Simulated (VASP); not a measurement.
OSZICAR of a VASP run on Zn35O36:

File OSZICAR:
```
...
RMM:  16    -0.314070630213E+03   -0.13584E-04   -0.11568E-03  1551   0.540E-02    0.111E-01
RMM:  17    -0.314070798141E+03   -0.16793E-03   -0.51951E-04  1530   0.326E-02    0.528E-02
RMM:  18    -0.314070896911E+03   -0.98770E-04   -0.15019E-04  1444   0.219E-02    0.340E-02
RMM:  19    -0.314070896760E+03    0.15009E-06   -0.41376E-05  1078   0.118E-02
   1 F= -.31407090E+03 E0= -.31406958E+03  d E =-.314071E+03  mag=     3.0000
       N       E                     dE             d eps       ncg     rms          rms(c)
DAV:   1    -0.314189723927E+03   -0.11883E+00   -0.13343E+02  1712   0.206E+01    0.271E+00
RMM:   2    -0.314435715612E+03   -0.24599E+00   -0.26992E+00  1536   0.304E+00    0.216E+00
RMM:   3    -0.314454621361E+03   -0.18906E-01   -0.33139E-01  1541   0.111E+00    0.105E+00
RMM:   4    -0.314451726901E+03    0.28945E-02   -0.42839E-02  1584   0.393E-01    0.689E-01
RMM:   5    -0.314450171543E+03    0.15554E-02   -0.17473E-02  1540   0.210E-01    0.552E-01
RMM:   6    -0.314449545667E+03    0.62588E-03   -0.73579E-03  1546   0.131E-01    0.211E-01
RMM:   7    -0.314449619352E+03   -0.73684E-04   -0.11029E-03  1549   0.620E-02    0.963E-02
RMM:   8    -0.314449611417E+03    0.79347E-05   -0.37805E-04  1552   0.287E-02    0.548E-02
RMM:   9    -0.314449617872E+03   -0.64554E-05   -0.13326E-04  1322   0.176E-02    0.406E-02
RMM:  10    -0.314449620956E+03   -0.30842E-05   -0.36417E-05  1051   0.114E-02
   2 F= -.31444962E+03 E0= -.31444788E+03  d E =-.378724E+00  mag=     3.0000
       N       E                     dE             d eps       ncg     rms          rms(c)
DAV:   1    -0.314421716161E+03    0.27902E-01   -0.53198E+01  1600   0.131E+01    0.169E+00
RMM:   2    -0.314519330708E+03   -0.97615E-01   -0.10791E+00  1536   0.198E+00    0.137E+00
RMM:   3    -0.314526348275E+03   -0.70176E-02   -0.13246E-01  1536   0.715E-01    0.707E-01
RMM:   4    -0.314525282899E+03    0.10654E-02   -0.19160E-02  1587   0.266E-01    0.475E-01
RMM:   5    -0.314524596398E+03    0.68650E-03   -0.74089E-03  1539   0.140E-01    0.344E-01
RMM:   6    -0.314524387722E+03    0.20868E-03   -0.29278E-03  1546   0.866E-02    0.123E-01
RMM:   7    -0.314524396196E+03   -0.84739E-05   -0.39836E-04  1541   0.393E-02    0.500E-02
RMM:   8    -0.314524400700E+03   -0.45041E-05   -0.13960E-04  1341   0.194E-02    0.291E-02
RMM:   9    -0.314524404570E+03   -0.38700E-05   -0.41466E-05  1084   0.110E-02
   3 F= -.31452440E+03 E0= -.31452260E+03  d E =-.453508E+00  mag=     3.0000
       N       E                     dE             d eps       ncg     rms          rms(c)
DAV:   1    -0.314524701085E+03   -0.30038E-03   -0.20316E+01  1600   0.812E+00    0.938E-01
RMM:   2    -0.314570946209E+03   -0.46245E-01   -0.48800E-01  1536   0.136E+00    0.864E-01
RMM:   3    -0.314573772961E+03   -0.28268E-02   -0.62934E-02  1536   0.505E-01    0.439E-01
RMM:   4    -0.314573399624E+03    0.37334E-03   -0.69851E-03  1588   0.179E-01    0.312E-01
RMM:   5    -0.314572993357E+03    0.40627E-03   -0.28641E-03  1540   0.983E-02    0.240E-01
RMM:   6    -0.314572839060E+03    0.15430E-03   -0.11327E-03  1539   0.574E-02    0.118E-01
RMM:   7    -0.314572811928E+03    0.27132E-04   -0.19561E-04  1433   0.272E-02    0.384E-02
RMM:   8    -0.314572820807E+03   -0.88797E-05   -0.57569E-05  1102   0.128E-02
   4 F= -.31457282E+03 E0= -.31457080E+03  d E =-.484162E-01  mag=     3.0000
       N       E                     dE             d eps       ncg     rms          rms(c)
DAV:   1    -0.314540832577E+03    0.31979E-01   -0.20809E+01  1568   0.822E+00    0.944E-01
RMM:   2    -0.314588235682E+03   -0.47403E-01   -0.50074E-01  1536   0.137E+00    0.850E-01
RMM:   3    -0.314591339186E+03   -0.31035E-02   -0.64659E-02  1536   0.512E-01    0.441E-01
RMM:   4    -0.314590982988E+03    0.35620E-03   -0.71749E-03  1587   0.181E-01    0.315E-01
RMM:   5    -0.314590565980E+03    0.41701E-03   -0.27573E-03  1540   0.968E-02    0.244E-01
RMM:   6    -0.314590410166E+03    0.15581E-03   -0.12193E-03  1539   0.589E-02    0.121E-01
RMM:   7    -0.314590378254E+03    0.31912E-04   -0.20628E-04  1448   0.284E-02    0.395E-02
RMM:   8    -0.314590387761E+03   -0.95073E-05   -0.59404E-05  1117   0.132E-02
   5 F= -.31459039E+03 E0= -.31458813E+03  d E =-.659832E-01  mag=     3.0000
       N       E                     dE             d eps       ncg     rms          rms(c)
DAV:   1    -0.314581526045E+03    0.88522E-02   -0.16863E+01  1624   0.713E+00    0.686E-01
RMM:   2    -0.314614123480E+03   -0.32597E-01   -0.33822E-01  1536   0.104E+00    0.601E-01
RMM:   3    -0.314616281784E+03   -0.21583E-02   -0.41920E-02  1536   0.378E-01    0.330E-01
RMM:   4    -0.314616106109E+03    0.17567E-03   -0.44110E-03  1564   0.133E-01    0.228E-01
RMM:   5    -0.314615771314E+03    0.33480E-03   -0.18039E-03  1539   0.733E-02    0.193E-01
RMM:   6    -0.314615639407E+03    0.13191E-03   -0.79948E-04  1534   0.454E-02    0.110E-01
RMM:   7    -0.314615621600E+03    0.17807E-04   -0.14626E-04  1359   0.234E-02    0.368E-02
RMM:   8    -0.314615631283E+03   -0.96830E-05   -0.37226E-05  1038   0.113E-02
   6 F= -.31461563E+03 E0= -.31461295E+03  d E =-.252435E-01  mag=     3.0000
       N       E                     dE             d eps       ncg     rms          rms(c)
DAV:   1    -0.314578285840E+03    0.37336E-01   -0.23177E+01  1584   0.834E+00    0.802E-01
RMM:   2    -0.314623000338E+03   -0.44714E-01   -0.46403E-01  1536   0.122E+00    0.687E-01
RMM:   3    -0.314626206481E+03   -0.32061E-02   -0.57455E-02  1536   0.443E-01    0.385E-01
RMM:   4    -0.314625935976E+03    0.27050E-03   -0.60250E-03  1567   0.155E-01    0.263E-01
RMM:   5    -0.314625489427E+03    0.44655E-03   -0.27487E-03  1540   0.891E-02    0.227E-01
RMM:   6    -0.314625248049E+03    0.24138E-03   -0.83997E-04  1538   0.492E-02    0.915E-02
RMM:   7    -0.314625283414E+03   -0.35365E-04   -0.16628E-04  1379   0.242E-02    0.489E-02
RMM:   8    -0.314625288999E+03   -0.55855E-05   -0.42904E-05  1060   0.117E-02
   7 F= -.31462529E+03 E0= -.31462203E+03  d E =-.349012E-01  mag=     3.0000
       N       E                     dE             d eps       ncg     rms          rms(c)
DAV:   1    -0.314595505199E+03    0.29778E-01   -0.17823E+01  1568   0.743E+00    0.756E-01
RMM:   2    -0.314633851530E+03   -0.38346E-01   -0.40360E-01  1536   0.118E+00    0.599E-01
RMM:   3    -0.314637124121E+03   -0.32726E-02   -0.53214E-02  1536   0.442E-01    0.333E-01
RMM:   4    -0.314636889186E+03    0.23493E-03   -0.53194E-03  1547   0.150E-01    0.229E-01
RMM:   5    -0.314636493230E+03    0.39596E-03   -0.22966E-03  1541   0.809E-02    0.192E-01
RMM:   6    -0.314636324057E+03    0.16917E-03   -0.72382E-04  1540   0.471E-02    0.829E-02
RMM:   7    -0.314636351826E+03   -0.27769E-04   -0.13717E-04  1365   0.225E-02    0.430E-02
RMM:   8    -0.314636356909E+03   -0.50830E-05   -0.37777E-05  1052   0.113E-02
   8 F= -.31463636E+03 E0= -.31463250E+03  d E =-.110679E-01  mag=     3.0000
       N       E                     dE             d eps       ncg     rms          rms(c)
DAV:   1    -0.314635665322E+03    0.68650E-03   -0.33013E-01  1736   0.101E+00    0.109E-01
RMM:   2    -0.314636406532E+03   -0.74121E-03   -0.78026E-03  1536   0.163E-01    0.894E-02
RMM:   3    -0.314636466994E+03   -0.60462E-04   -0.10362E-03  1528   0.616E-02    0.453E-02
RMM:   4    -0.314636467203E+03   -0.20867E-06   -0.11183E-04  1378   0.212E-02    0.319E-02
RMM:   5    -0.314636462148E+03    0.50556E-05   -0.37386E-05  1038   0.110E-02
   9 F= -.31463646E+03 E0= -.31463252E+03  d E =-.111731E-01  mag=     3.0000
       N       E                     dE             d eps       ncg     rms          rms(c)
DAV:   1    -0.314632224755E+03    0.42424E-02   -0.39886E+00  1584   0.376E+00    0.353E-01
RMM:   2    -0.314640028198E+03   -0.78034E-02   -0.82880E-02  1536   0.576E-01    0.259E-01
RMM:   3    -0.314640648657E+03   -0.62046E-03   -0.10494E-02  1536   0.214E-01    0.151E-01
RMM:   4    -0.314640615293E+03    0.33364E-04   -0.12055E-03  1551   0.738E-02    0.109E-01
RMM:   5    -0.314640549762E+03    0.65532E-04   -0.38191E-04  1528   0.383E-02    0.782E-02
RMM:   6    -0.314640531840E+03    0.17922E-04   -0.98714E-05  1376   0.194E-02    0.420E-02
RMM:   7    -0.314640536362E+03   -0.45219E-05   -0.31512E-05  1023   0.108E-02
  10 F= -.31464054E+03 E0= -.31463635E+03  d E =-.407421E-02  mag=     3.0000
       N       E                     dE             d eps       ncg     rms          rms(c)
DAV:   1    -0.314639267638E+03    0.12642E-02   -0.69261E-01  1600   0.157E+00    0.157E-01
RMM:   2    -0.314640647783E+03   -0.13801E-02   -0.14697E-02  1536   0.243E-01    0.119E-01
RMM:   3    -0.314640758361E+03   -0.11058E-03   -0.18908E-03  1536   0.909E-02    0.667E-02
RMM:   4    -0.314640756679E+03    0.16827E-05   -0.21647E-04  1476   0.315E-02    0.460E-02
RMM:   5    -0.314640748479E+03    0.82000E-05   -0.68303E-05  1214   0.160E-02
  11 F= -.31464075E+03 E0= -.31463646E+03  d E =-.428633E-02  mag=     3.0000
       N       E                     dE             d eps       ncg     rms          rms(c)
DAV:   1    -0.314638993895E+03    0.17628E-02   -0.18827E+00  1600   0.258E+00    0.214E-01
RMM:   2    -0.314641812628E+03   -0.28187E-02   -0.29975E-02  1536   0.354E-01    0.160E-01
RMM:   3    -0.314642024795E+03   -0.21217E-03   -0.38493E-03  1536   0.129E-01    0.103E-01
RMM:   4    -0.314642012754E+03    0.12042E-04   -0.47534E-04  1551   0.462E-02    0.745E-02
RMM:   5    -0.314641995666E+03    0.17088E-04   -0.13831E-04  1433   0.234E-02    0.784E-02
RMM:   6    -0.314641976478E+03    0.19188E-04   -0.51270E-05  1141   0.135E-02    0.296E-02
RMM:   7    -0.314641978710E+03   -0.22320E-05   -0.25174E-05  1002   0.832E-03
  12 F= -.31464198E+03 E0= -.31463767E+03  d E =-.123023E-02  mag=     3.0000
```

Problem. Which electronic solver shows in the log?

Solution. Both blocked Davidson (DAV) and RMM-DIIS (RMM) show: from the second ionic step on, each opens with one Davidson step and goes on with RMM-DIIS. The INCAR had ALGO = Fast.

Problem. How was spin treated?

Solution. Collinear spin (ISPIN = 2): the summary line carries one mag value, 3.00 μB in the cell.

Problem. Can the final energy be trusted as converged?

Solution. The run converged. It stopped with EDIFF = 1E-5, NELM = 100, NSW = 60 and EDIFFG = -0.03 after 12 ionic steps (PBE GGA, plane waves, VASP's PBE PAW potentials (set 64)).  The cell is charged, with a uniform compensating background. The supercell is sampled at Γ alone, which is coarse: total energies, pressure and levels can be off, energies of defects by several tenths of an eV.

The cell is a supercell with a defect, built from ZnO (wurtzite): vac_Zn, charge +1. The total moment is imposed (NUPDOWN), so this need not be the lowest spin state.
